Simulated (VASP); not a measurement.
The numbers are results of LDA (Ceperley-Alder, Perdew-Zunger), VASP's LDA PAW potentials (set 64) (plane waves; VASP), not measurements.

The input files of a VASP run:

File POSCAR:
```
SnSe
1
   -0.0000000000     2.9485497542     2.9485497542
    2.9485497542     0.0000000000     2.9485497542
    2.9485497542     2.9485497542     0.0000000000
Sn Se
1 1
Direct
  0.0000000000   0.0000000000   0.0000000000
  0.5000000000   0.5000000000   0.5000000000
```

### KPOINTS
```
K-points
0
G
  7 7 7
0 0 0
```

### INCAR
```
ALGO = Normal
EDIFF = 1E-6
EDIFFG = -0.01
ENCUT = 400
IBRION = 2
ISIF = 3
ISMEAR = 0
LASPH = .True.
LCHARG = .False.
LMAXMIX = 4
LREAL = .False.
LWAVE = .False.
NELM = 100
NSW = 60
PREC = Accurate
SIGMA = 0.05
SYSTEM = SnSe
```

POTCAR, in this order: Sn_d Se (LDA.64 set). Program: vasp_std.

What VASP printed:

File OUTCAR:
```
 ion  position               nearest neighbor table
   1  0.000  0.000  0.000-   2 2.95   2 2.95   2 2.95   2 2.95   2 2.95   2 2.95
   2  0.500  0.500  0.500-   1 2.95   1 2.95   1 2.95   1 2.95   1 2.95   1 2.95
  LATTYP: Found a face centered cubic cell.
 ALAT       =     5.8970995084
 Subroutine PRICEL returns:
 Original cell was already a primitive cell.
 Subroutine GETGRP returns: Found 48 space group operations
The static configuration has the point symmetry O_h .
The dynamic configuration has the point symmetry O_h .
 Subroutine INISYM returns: Found 48 space group operations
 Subroutine IBZKPT returns following result:
 Found     20 irreducible k-points:

 Following reciprocal coordinates:
            Coordinates               Weight
  0.000000  0.000000  0.000000      1.000000
  0.142857  0.000000  0.000000      8.000000
  0.285714  0.000000  0.000000      8.000000
  0.428571  0.000000  0.000000      8.000000
  0.142857  0.142857  0.000000      6.000000
  0.285714  0.142857  0.000000     24.000000
  0.428571  0.142857  0.000000     24.000000
 -0.428571  0.142857  0.000000     24.000000
 -0.285714  0.142857  0.000000     24.000000
...
```

**OSZICAR**
```
       N       E                     dE             d eps       ncg     rms          rms(c)
DAV:   1     0.120769046283E+03    0.12077E+03   -0.87729E+03   572   0.156E+03
DAV:   2     0.958019564983E+00   -0.11981E+03   -0.11772E+03   626   0.363E+02
DAV:   3    -0.940326890133E+01   -0.10361E+02   -0.10319E+02   668   0.980E+01
DAV:   4    -0.966565804713E+01   -0.26239E+00   -0.26225E+00   664   0.180E+01
DAV:   5    -0.967345973916E+01   -0.78017E-02   -0.78016E-02   800   0.279E+00    0.351E+00
DAV:   6    -0.951721423374E+01    0.15625E+00   -0.39369E-01   818   0.452E+00    0.215E+00
DAV:   7    -0.951041114910E+01    0.68031E-02   -0.62269E-02   610   0.133E+00    0.934E-01
DAV:   8    -0.950909222399E+01    0.13189E-02   -0.59865E-03   668   0.809E-01    0.794E-02
DAV:   9    -0.950896260099E+01    0.12962E-03   -0.92883E-04   788   0.282E-01    0.451E-02
DAV:  10    -0.950896564738E+01   -0.30464E-05   -0.68785E-05   632   0.581E-02    0.108E-02
DAV:  11    -0.950896611559E+01   -0.46822E-06   -0.55243E-06   698   0.230E-02
   1 F= -.95089661E+01 E0= -.95089661E+01  d E =-.950897E+01
```

OUTCAR:
```
------------------------ aborting loop because EDIFF is reached ----------------------------------------
  FORCE on cell =-STRESS in cart. coord.  units (eV):
  Direction    XX          YY          ZZ          XY          YZ          ZX
  --------------------------------------------------------------------------------------
  Total        0.0057580      0.0057580      0.0057580     -0.0000000      0.0000000      0.0000000
  in kB        0.1799404      0.1799404      0.1799404     -0.0000000      0.0000000      0.0000000
  external PRESSURE =       0.1799404 kB  Pullay stress =       0.0000000 kB
  volume of cell :       51.27
      direct lattice vectors                 reciprocal lattice vectors
     0.000000000  2.948549754  2.948549754    -0.169574890  0.169574890  0.169574890
     2.948549754  0.000000000  2.948549754     0.169574890 -0.169574890  0.169574890
     2.948549754  2.948549754  0.000000000     0.169574890  0.169574890 -0.169574890
 POSITION                                       TOTAL-FORCE (eV/Angst)
 -----------------------------------------------------------------------------------
      0.00000      0.00000      0.00000        -0.000000      0.000000     -0.000000
      2.94855      2.94855      2.94855         0.000000     -0.000000      0.000000
 -----------------------------------------------------------------------------------
    total drift:                               -0.000000      0.000000      0.000000
  FREE ENERGIE OF THE ION-ELECTRON SYSTEM (eV)
  ---------------------------------------------------
  free  energy   TOTEN  =        -9.5089661156 eV

  energy  without entropy=       -9.5089661156  energy(sigma->0) =       -9.50896612

 reached required accuracy - stopping structural energy minimisation
```
(Selected blocks of OUTCAR.)

OUTCAR:
```
 val. band max:        6.1334616588   @ k =  -0.2857   0.1429   0.0000

 cond. band min:       6.7421968698   @ k =  -0.2857   0.1429   0.0000


 Fermi energy:         6.4126087922

 k-point     1 :       0.0000    0.0000    0.0000
  band No.  band energies     occupation
      1     -15.3541      2.00000
      2     -15.3541      2.00000
      3     -15.3491      2.00000
      4     -15.3491      2.00000
      5     -15.3491      2.00000
      6      -8.1634      2.00000
      7       1.1648      2.00000
      8       3.7954      2.00000
      9       3.7954      2.00000
     10       3.7954      2.00000
     11      10.5938      0.00000
     12      10.5938      0.00000
     13      10.5938      0.00000
     14      11.9351      0.00000

 k-point     2 :       0.1429    0.0000    0.0000
  band No.  band energies     occupation
      1     -15.3556      2.00000
      2     -15.3556      2.00000
      3     -15.3485      2.00000
      4     -15.3464      2.00000
      5     -15.3464      2.00000
      6      -8.0037      2.00000
      7       0.2914      2.00000
      8       3.8238      2.00000
      9       3.8238      2.00000
     10       4.4751      2.00000
     11       9.4564      0.00000
     12       9.6134      0.00000
     13       9.6134      0.00000
     14      11.9215      0.00000

 k-point     3 :       0.2857    0.0000    0.0000
  band No.  band energies     occupation
      1     -15.3601      2.00000
      2     -15.3601      2.00000
      3     -15.3473      2.00000
      4     -15.3393      2.00000
      5     -15.3393      2.00000
      6      -7.5857      2.00000
      7      -1.1276      2.00000
      8       3.9210      2.00000
      9       3.9210      2.00000
     10       5.3586      2.00000
     11       8.0112      0.00000
     12       8.2508      0.00000
     13       8.2508      0.00000
     14      12.4633      0.00000

 k-point     4 :       0.4286    0.0000    0.0000
  band No.  band energies     occupation
...
```

Unless said otherwise, spin-orbit coupling is left out, though it shifts the bands of the heavy elements here. The band edges printed are the extremes on the 7×7×7 mesh only. This mesh misses the L point, near which rocksalt SnSe has its band edges, so the gap between them isn't the converged gap, which can be much smaller or vanish.

The structure comes from a computed database's SnSe entry (Fm-3m); how it stands against other phases isn't given here. It was relaxed first, which changed the volume by -6 %. The start is the result of an earlier pass.
